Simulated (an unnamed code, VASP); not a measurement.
# Co36H in two plane-wave programs, part 2 of 2

Aim: how closely do two programs agree when they are given the same cell, functional and k mesh?  The structure shown is the end of the VASP relaxation below.

VASP 6.6.1 and the unnamed code.

So far: Starting point; VASP: relaxation, PBEsol.

**3. The unnamed code: single point, PBEsol**

Level of this step: the unnamed code beside VASP: Kohn-Sham DFT, plane waves, PBEsol (unnamed code).

The unnamed code runs on its default PAW (the set named soft_2) files.

The same cell, functional, mesh and smearing now go to the unnamed code, which takes its cutoff from its data sets.

File input.yaml:

```yaml
crystal:
  lattice:
    - [7.35945503, 0.0, 0.0]
    - [-3.67972752, 6.37347502, 0.0]
    - [0.0, 0.0, 7.91217175]
  atoms:
    - { symbol: Co, position: [0.99956311, 0.99978155, 0.99971232], spin: 2.0 }
    - { symbol: Co, position: [0.99526054, 0.99763027, 0.50267354], spin: 2.0 }
    - { symbol: Co, position: [0.9998968, 0.33343653, 0.9999841], spin: 2.0 }
    - { symbol: Co, position: [0.99954904, 0.33378429, 0.50034993], spin: 2.0 }
    - { symbol: Co, position: [0.9998968, 0.66646028, 0.9999841], spin: 2.0 }
    - { symbol: Co, position: [0.99954904, 0.66576475, 0.50034993], spin: 2.0 }
    - { symbol: Co, position: [0.33355178, 0.99978155, 0.99971232], spin: 2.0 }
    - { symbol: Co, position: [0.33570306, 0.99763027, 0.50267354], spin: 2.0 }
    - { symbol: Co, position: [0.33355178, 0.33377022, 0.99971232], spin: 2.0 }
    - { symbol: Co, position: [0.33570306, 0.33807279, 0.50267354], spin: 2.0 }
    - { symbol: Co, position: [0.33334123, 0.66667062, 4.498e-05], spin: 2.0 }
    - { symbol: Co, position: [0.33329549, 0.66664775, 0.50001121], spin: 2.0 }
    - { symbol: Co, position: [0.66666272, 0.9999921, 4.498e-05], spin: 2.0 }
    - { symbol: Co, position: [0.66668559, 3.784e-05, 0.50001121], spin: 2.0 }
    - { symbol: Co, position: [0.66687306, 0.33343653, 0.9999841], spin: 2.0 }
    - { symbol: Co, position: [0.66756859, 0.33378429, 0.50034993], spin: 2.0 }
    - { symbol: Co, position: [0.66666272, 0.66667062, 4.498e-05], spin: 2.0 }
    - { symbol: Co, position: [0.66668559, 0.66664775, 0.50001121], spin: 2.0 }
    - { symbol: Co, position: [0.10874138, 0.22459195, 0.24732646], spin: 2.0 }
    - { symbol: Co, position: [0.11089266, 0.22244067, 0.75028768], spin: 2.0 }
    - { symbol: Co, position: [0.11114895, 0.55557448, 0.24998879], spin: 2.0 }
    - { symbol: Co, position: [0.11110321, 0.55555161, 0.74995502], spin: 2.0 }
    - { symbol: Co, position: [0.10874138, 0.88414943, 0.24732646], spin: 2.0 }
    - { symbol: Co, position: [0.11089266, 0.888452, 0.75028768], spin: 2.0 }
    - { symbol: Co, position: [0.4491839, 0.22459195, 0.24732646], spin: 2.0 }
    - { symbol: Co, position: [0.44488133, 0.22244067, 0.75028768], spin: 2.0 }
    - { symbol: Co, position: [0.4448954, 0.55645748, 0.24965007], spin: 2.0 }
    - { symbol: Co, position: [0.44454764, 0.55576195, 0.7500159], spin: 2.0 }
    - { symbol: Co, position: [0.4448954, 0.88843793, 0.24965007], spin: 2.0 }
    - { symbol: Co, position: [0.44454764, 0.88878569, 0.7500159], spin: 2.0 }
    - { symbol: Co, position: [0.77775886, 0.22218438, 0.24998879], spin: 2.0 }
    - { symbol: Co, position: [0.77778173, 0.22223012, 0.74995502], spin: 2.0 }
    - { symbol: Co, position: [0.77775886, 0.55557448, 0.24998879], spin: 2.0 }
    - { symbol: Co, position: [0.77778173, 0.55555161, 0.74995502], spin: 2.0 }
    - { symbol: Co, position: [0.77687586, 0.88843793, 0.24965007], spin: 2.0 }
    - { symbol: Co, position: [0.77757139, 0.88878569, 0.7500159], spin: 2.0 }
    - { symbol: H, position: [0.22222222, 0.11111111, 0.375] }
hamiltonian:
  xc: pbesol
  pseudopotentials: { kind: paw }
magnetization:
  spin_polarized: true
kpoints:
  mp_grid: { grid: [5, 5, 4] }
scf:
  occupations: { method: methfessel_paxton, width: 0.2 }
  n_extra_bands: 51
output:
  forces: true
  eigenvalues: true
  write_density: true
  write_potential: true
  elf: true
  volumetric_format: npy
```

Run with:

```bash
> dft run input.yaml --threads 8 --pin off --max-ram 18432MiB --backend cpu --events-out ev --progress --plain --runs-dir out
```

Numbers of over 12 decimals in the logs are rounded to 6 here.

The log of the run:

```text
Warning: the band count 358 (scf.n_extra_bands) hosts the net moment |M| = 72.0000 μB (N_el = 613) but caps the reachable moment at 2·n_bands − N_el = 103.0000 μB, below the 411 bands that the automatic rule leaves for it — a moment growing past the seed, or the majority channel's smearing tail, pins there with fewer empty majority states than that count leaves; raise or omit scf.n_extra_bands unless the cap is intended
scf.n_extra_bands = 51 over 307 filled bands (N_el = 613.0): the run solves 358 bands
Engine: dft, aarch64-unknown-linux-gnu
Pseudopotentials: kind: paw
Pseudopotential: Co, paw, valence charge 17, recommended cutoff 420 eV (normal), Co.paw
Pseudopotential: H, paw, valence charge 1, recommended cutoff 420 eV (normal), H.paw
Functional definition: PBEsol
  exchange = pbesol_x
  correlation = pbesol_c
Crystal: 37 atoms, lattice volume = 371.123 Å³
Basis set: ecut = 420 eV, 7203 PW (Γ), exchange–correlation on 100×100×108 points (8 copies of the dense FFT grid, shifted against one another)
Bands: 358, of which v1, the nominal top of the filled ones, is band 307 counted from 1 (306 counted from 0)
Symmetry: 12 space group operations
Space group: P-3m1 (ITA 164), of the structure as read, at distance tolerance 7.2e-5 Å
Magnetic group: BNS 164.85 (UNI 1315), of the structure as read, at distance tolerance 7.2e-5 Å
k-points: 17 of 100
Non-local potential: Co, projectors of the file, l = 0: 3, l = 1: 2, l = 2: 3, l = 3: 1
Non-local potential: H, projectors of the file, l = 0: 2, l = 1: 1
PAW form: soft (Blöchl's): semilocal exchange-correlation on the pseudo side does not see the compensation charge
PAW frozen core: Co, regenerated for the run's functional, and the local potential with it (the file was generated under x = pbe(κ = 0.804, μ = 0.219515), c = pbe(β = 0.066725))
PAW one-centre angular grid: Co, 590 points (default); XC on 64 Gauss nodes
PAW one-centre angular grid: H, 110 points (default); XC on 64 Gauss nodes
Initial density: superposition of atomic densities (chi_scale 0.1, normalization cell)
Starting moments: Σ|m| = 72 μB on 36 of 37 sites
Initial wavefunctions: pseudopotential atomic-orbital guess
Functional: x = pbesol(κ = 0.804, μ = 0.123457), c = pbesol(β = 0.046)
SCF iter   1: F=—  HF=-183346.784609 eV  |F-HF|=—  |Δ(HF+E_count)|=         —  Δρ=7.73e-2 (↑7.73e-2 ↓6.08e-2)  dr2=3.72e1  dr2_m=1.47e0  M=58.206 μB ∫|m|=60.123 μB  β_m=0.30  ethr=3.10e-3  ⟨swp⟩=4.0  Hψ=36708  notcnv=0
Mixer restart at iter 1: flushing history
preconditioner: auto → Kerker (q_TF=auto, 2.966 Å⁻¹)  [metal: Δε(μ)=0.006 eV  Ē_g=4.692 eV  σ=0.200 eV  W_gap=0.02  n_scr=162 (ndim 8)  ℏωp=34.7 eV  f_vac=0.000  D(μ)=35.87/eV (n_scr^D=454)]
spin=Collinear: Kerker preconditioning applied to the charge; magnetization (m = ρ↑ − ρ↓) channel mixes plain (no charge-response kernel on spin).
SCF iter   2: F=—  HF=-183336.649280 eV  |F-HF|=—  |Δ(HF+E_count)|=    1.01e1  Δρ=2.63e-2 (↑1.96e-2 ↓2.63e-2)  dr2=4.09e0  dr2_m=5.25e-1  M=59.472 μB ∫|m|=62.042 μB  β_m=0.36  ethr=3.10e-3  ⟨swp⟩=2.1  Hψ=21001  notcnv=0  defer=318
SCF iter   3: F=—  HF=-183349.381606 eV  |F-HF|=—  |Δ(HF+E_count)|=    1.27e1  Δρ=1.06e-2 (↑1.06e-2 ↓9.59e-3)  dr2=1.83e-1  dr2_m=2.27e-1  M=58.606 μB ∫|m|=62.018 μB  β_m=0.54  ethr=6.67e-4  ⟨swp⟩=2.0  Hψ=14725  notcnv=0  defer=318
SCF iter   4: F=—  HF=-183360.685330 eV  |F-HF|=—  |Δ(HF+E_count)|=    1.13e1  Δρ=9.03e-3 (↑8.89e-3 ↓9.03e-3)  dr2=5.14e-1  dr2_m=5.36e-2  M=57.356 μB ∫|m|=61.618 μB  β_m=0.77  ethr=2.98e-5  ⟨swp⟩=2.0  Hψ=25690  notcnv=0  defer=354
SCF iter   5: F=—  HF=-183363.594161 eV  |F-HF|=—  |Δ(HF+E_count)|=    2.91e0  Δρ=4.14e-3 (↑3.55e-3 ↓4.14e-3)  dr2=1.26e-1  dr2_m=6.13e-3  M=56.562 μB ∫|m|=61.269 μB  β_m=0.74  ethr=2.98e-5  ⟨swp⟩=2.0  Hψ=25189  notcnv=0  defer=354
SCF iter   6: F=—  HF=-183363.730024 eV  |F-HF|=—  |Δ(HF+E_count)|=   1.36e-1  Δρ=1.74e-3 (↑1.46e-3 ↓1.74e-3)  dr2=2.41e-2  dr2_m=1.54e-3  M=56.382 μB ∫|m|=61.177 μB  β_m=0.72  ethr=2.06e-5  ⟨swp⟩=2.0  Hψ=17975  notcnv=0  defer=274
SCF iter   7: F=—  HF=-183363.748080 eV  |F-HF|=—  |Δ(HF+E_count)|=   1.81e-2  Δρ=1.31e-3 (↑1.31e-3 ↓1.22e-3)  dr2=9.68e-3  dr2_m=2.03e-4  M=56.290 μB ∫|m|=61.147 μB  β_m=0.76  ethr=3.93e-6  ⟨swp⟩=2.0  Hψ=22183  notcnv=0  defer=236
SCF iter   8: F=—  HF=-183363.747353 eV  |F-HF|=—  |Δ(HF+E_count)|=   7.27e-4  Δρ=6.74e-4 (↑4.77e-4 ↓6.74e-4)  dr2=2.65e-3  dr2_m=1.43e-4  M=56.292 μB ∫|m|=61.158 μB  β_m=0.88  ethr=1.58e-6  ⟨swp⟩=2.0  Hψ=16613  notcnv=0  defer=232
SCF iter   9: F=—  HF=-183363.747293 eV  |F-HF|=—  |Δ(HF+E_count)|=   5.98e-5  Δρ=2.03e-4 (↑1.47e-4 ↓2.03e-4)  dr2=3.52e-4  dr2_m=9.72e-6  M=56.292 μB ∫|m|=61.161 μB  β_m=0.84  ethr=4.33e-7  ⟨swp⟩=2.0  Hψ=22054  notcnv=0  defer=232
[...]
iteration 11: the input's own smearing fills from here on; a Gaussian of 0.2 eV has filled iterations ahead of it
SCF iter  12: F=—  HF=-183363.444494 eV  |F-HF|=—  |Δ(HF+E_count)|=   5.04e-4  S|Δr|=    0.00e0  Δρ=8.11e-4 (↑6.93e-4 ↓8.11e-4)  dr2=1.67e-3  dr2_m=1.52e-3  M=56.559 μB ∫|m|=61.447 μB  β_m=0.82  ethr=1.97e-8  ⟨swp⟩=2.1  Hψ=22205  notcnv=0  defer=230
[...]
SCF iter  16: F=—  HF=-183363.444659 eV  |F-HF|=—  |Δ(HF+E_count)|=   5.71e-6  S|Δr|=    0.00e0  Δρ=3.06e-5 (↑3.06e-5 ↓2.94e-5)  dr2=3.59e-6  dr2_m=1.23e-6  M=56.609 μB ∫|m|=61.521 μB  β_m=0.45  ethr=1.44e-8  ⟨swp⟩=1.3  Hψ=12185  notcnv=0  defer=230
SCF iter  17: F=—  HF=-183363.444660 eV  |F-HF|=—  |Δ(HF+E_count)|=   1.10e-6  S|Δr|=    0.00e0  Δρ=1.19e-5 (↑1.09e-5 ↓1.19e-5)  dr2=5.17e-7  dr2_m=2.83e-7  M=56.609 μB ∫|m|=61.523 μB  β_m=0.66  ethr=5.86e-10  ⟨swp⟩=2.0  Hψ=16626  notcnv=0  defer=230
SCF iter  18: F=—  HF=-183363.444660 eV  |F-HF|=—  |Δ(HF+E_count)|=   6.35e-7  S|Δr|=    0.00e0  Δρ=4.07e-5 (↑1.47e-5 ↓4.07e-5)  dr2=1.01e-5  dr2_m=6.66e-7  M=56.609 μB ∫|m|=61.524 μB  β_m=0.45  ethr=8.44e-11  ⟨swp⟩=2.0  Hψ=20048  notcnv=0  defer=230  recentre
SCF iter  19: F=—  HF=-183363.444660 eV  |F-HF|=—  |Δ(HF+E_count)|=   3.69e-7  S|Δr|=    0.00e0  Δρ=6.38e-6 (↑2.76e-6 ↓6.38e-6)  dr2=1.33e-7  dr2_m=3.95e-8  M=56.609 μB ∫|m|=61.524 μB  β_m=0.65  ethr=8.44e-11  ⟨swp⟩=2.0  Hψ=17244  notcnv=0  defer=230
SCF iter  20: F=—  HF=-183363.444660 eV  |F-HF|=—  |Δ(HF+E_count)|=   2.97e-8  S|Δr|=    0.00e0  Δρ=8.12e-6 (↑2.23e-6 ↓8.12e-6)  dr2=4.21e-7  dr2_m=3.03e-8  M=56.609 μB ∫|m|=61.524 μB  β_m=0.45  ethr=1.63e-11  ⟨swp⟩=11.1  Hψ=71966  notcnv=0
SCF iter  21: F=-183363.444660 eV  HF=-183363.444660 eV  |F-HF|=9.84e-9  |Δ(HF+E_count)|=   1.39e-8  S|Δr|=    0.00e0  Δρ=1.63e-6 (↑7.73e-7 ↓1.63e-6)  dr2=1.22e-8  dr2_m=2.19e-9  M=56.609 μB ∫|m|=61.524 μB  ethr=1.63e-11  ⟨swp⟩=5.5  Hψ=66732  notcnv=0
SCF 1 converged in 21 iterations: F = -183363.444660 eV  dr2 = 1.22e-8
  greatest PAW one-centre occupation: 1.001 electrons in one spin orbital (limit 2), on the Co atom at site 22 (counted from 0), in its partial waves of l = 1
this state was not tested for a lower state beside it, because cold or Methfessel-Paxton smearing, or corrected tetrahedra, fill the levels in a way that the test cannot read (fill_not_monotonic; see scf.lower_state_search)
SCF converged after 21 iterations
Magnetization: 56.6089 μB (334.8045 up, 278.1955 down)
Absolute magnetization: 61.5475 μB (∫|ρ↑−ρ↓|, with the PAW one-centre terms)
Spin contamination: 0.8038 ħ² per cell (⟨S²⟩ above its minimum at these occupations)
Per-site moments (μB) at R_I (Å): [(1.656295, 1.001269), (1.458973, 0.727793), (1.644604, 0.989561), (1.664399, 1.001798), (1.644604, 0.989561), (1.664399, 1.001798), (1.656295, 1.001269), (1.458973, 0.727793), (1.656295, 1.001269), (1.458973, 0.727793), (1.649659, 1.001798), (1.640227, 1.001192), (1.649659, 1.001798), (1.640227, 1.001192), (1.644604, 0.989561), (1.664399, 1.001798), (1.649659, 1.001798), (1.640227,  [...]
Free energy (F): -183363.444660 eV
Harris-Foulkes:  -183363.444660 eV  (|F-HF|=9.84e-9)
Internal energy: -183363.467043 eV  (E = F + TS)
E sigma→0 (E₀):  -183363.450256 eV
Entropy (-TS):   0.022383 eV (0.605 meV/atom)
Fermi energy:    19.741252 eV
--- Per-component energies (eV) ---
  E_band       = -8117.692365
  E_kinetic    = 16410.172859
  E_local      = -99237.730288  (includes V_loc(G=0)·N_el)
  E_nonlocal   = 16402.425750
  E_hartree    = 41624.637949
  E_xc         = -5710.638579
  E_vxc        = -7404.416534  (∫ρ·V_xc dr)
  E_paw        = -53375.580645  (= ΣΔE_a)
  E_vpaw       = -17537.434770  (= ΣTr[D̂ρ^β])
  E_aug_tail   = 0.000732  (compensation charges beyond the density's cutoff)
  E_ewald      = -99483.537913
  E_core_change = 6.783093  (= ΣΔE_core)
  E_smearing   = 0.022383  (= −TS)
  E_closure    = -0.000000  (closes the sum)
  Σ components = -183363.444660   (vs F -183363.444660, Δ=0.00e0)
--- Forces (eV/Å), atoms counted from 1 ---
  atom   1  Co    -0.00864236    -0.00498967    -0.00250611
  atom   2  Co     0.02598082     0.01500003    -0.00718748
  atom   3  Co    -0.02229248     0.01287057    -0.02342666
  atom   4  Co    -0.00535495     0.00309168     0.01204746
  atom   5  Co     0.00000000    -0.02574113    -0.02342666
  atom   6  Co     0.00000000    -0.00618337     0.01204746
  atom   7  Co     0.00864236    -0.00498967    -0.00250611
  atom   8  Co    -0.02598082     0.01500003    -0.00718748
  atom   9  Co    -0.00000000     0.00997933    -0.00250611
  atom  10  Co     0.00000000    -0.03000006    -0.00718748
  atom  11  Co    -0.00704143    -0.00406537     0.00477805
  atom  12  Co    -0.00209145    -0.00120750     0.00044270
  atom  13  Co    -0.00000000     0.00813074     0.00477805
  atom  14  Co    -0.00000000     0.00241500     0.00044270
  atom  15  Co     0.02229248     0.01287057    -0.02342666
  atom  16  Co     0.00535495     0.00309168     0.01204746
  atom  17  Co     0.00704143    -0.00406537     0.00477805
  atom  18  Co     0.00209145    -0.00120750     0.00044270
  atom  19  Co     0.02598082    -0.01500003     0.00718748
  atom  20  Co    -0.00864236     0.00498967     0.00250611
  atom  21  Co     0.00209145     0.00120750    -0.00044270
  atom  22  Co     0.00704143     0.00406537    -0.00477805
  atom  23  Co    -0.00000000     0.03000006     0.00718748
  atom  24  Co     0.00000000    -0.00997933     0.00250611
[...]
atom  30  Co     0.02229248    -0.01287057     0.02342666
  atom  31  Co     0.00000000    -0.00241500    -0.00044270
  atom  32  Co     0.00000000    -0.00813074    -0.00477805
  atom  33  Co    -0.00209145     0.00120750    -0.00044270
  atom  34  Co    -0.00704143     0.00406537    -0.00477805
  atom  35  Co    -0.00535495    -0.00309168    -0.01204746
  atom  36  Co    -0.02229248    -0.01287057     0.02342666
  atom  37  H      0.00000000     0.00000000     0.00000000
  max |Σ_I F_I| component: 8.67e-18 eV/Å
--- Band table (eV; the first three rows and the last of 34) ---
  k-point 0 ↑: bands = [... 303 lower, 18.8601, 18.8709, 18.8709, 18.8794, 18.8794, 18.8822, 18.8960, 18.8971, ... 47 higher]
  k-point 1 ↑: bands = [... 303 lower, 18.7781, 18.7781, 18.7935, 18.7935, 18.8016, 18.8681, 18.8681, 18.8884, ... 47 higher]
  k-point 2 ↑: bands = [... 303 lower, 18.7080, 18.7080, 18.7144, 18.7144, 18.7169, 18.7169, 18.7370, 18.7370, ... 47 higher]
  k-point 16 ↓: bands = [... 303 lower, 20.5469, 20.5714, 20.6055, 20.7884, 20.8071, 20.8327, 20.8378, 20.8480, ... 47 higher]
```

Run time: 5.5 min. Hardware: 8 threads of Arm Neoverse N1, shared host; peak memory 7.2 GiB.

**4. Differences**

Known differences besides the PAW data sets themselves: the data sets hold 613 valence electrons in the unnamed code (default PAW (the set named soft_2) files) and 325 in VASP; the cutoff is 420 eV in the unnamed code and 300 eV in VASP (PREC = Normal, projectors in real space); the unnamed code makes its cores anew for this functional, VASP keeps those of its PBE data sets; site moments are counted in spheres of each program's own size. Total energies have different zeros and are not compared.

The two programs side by side:

```csv
quantity,unnamed code,VASP,difference
total moment (μB),56.61,56.42,+0.18
moment on Co4 (μB),1.66,1.60,+0.06
moment on Co6 (μB),1.66,1.60,+0.06
moment on Co16 (μB),1.66,1.60,+0.06
moment on Co29 (μB),1.66,1.60,+0.06
moment on Co27 (μB),1.66,1.60,+0.06
moment on Co35 (μB),1.66,1.60,+0.06
moment on Co9 (μB),1.66,1.59,+0.06
moment on Co1 (μB),1.66,1.59,+0.06
```

At this near-relaxed geometry the largest component of a force difference is 24 meV/Å.

**5. What came out**

```yaml
difference_in_total_moment_single_point_pbesol: 0.18 μB
r_m_s_force_difference_single_point_pbesol: 6.9 meV/Å
```

What this shows: The r.m.s. force difference is 6.9 meV/Å (single point, PBEsol), within the 12 meV/Å picked in this series as the mark of a large difference. How closely two codes agree says nothing of how well the functional describes the real material.

[Lines on the potential files, build, host, timing and source positions are cut from VASP's logs without a mark.]

[Logs are printed without paths, hosts, clocks, repeated set-up lines and the standing remarks that a program may print on its own settings, such as how far it seeks lower states.]

[Hosts, paths, dates, database ids (printed as entryN), source tags and the programs' standing remarks are cut or masked in the printed files.]
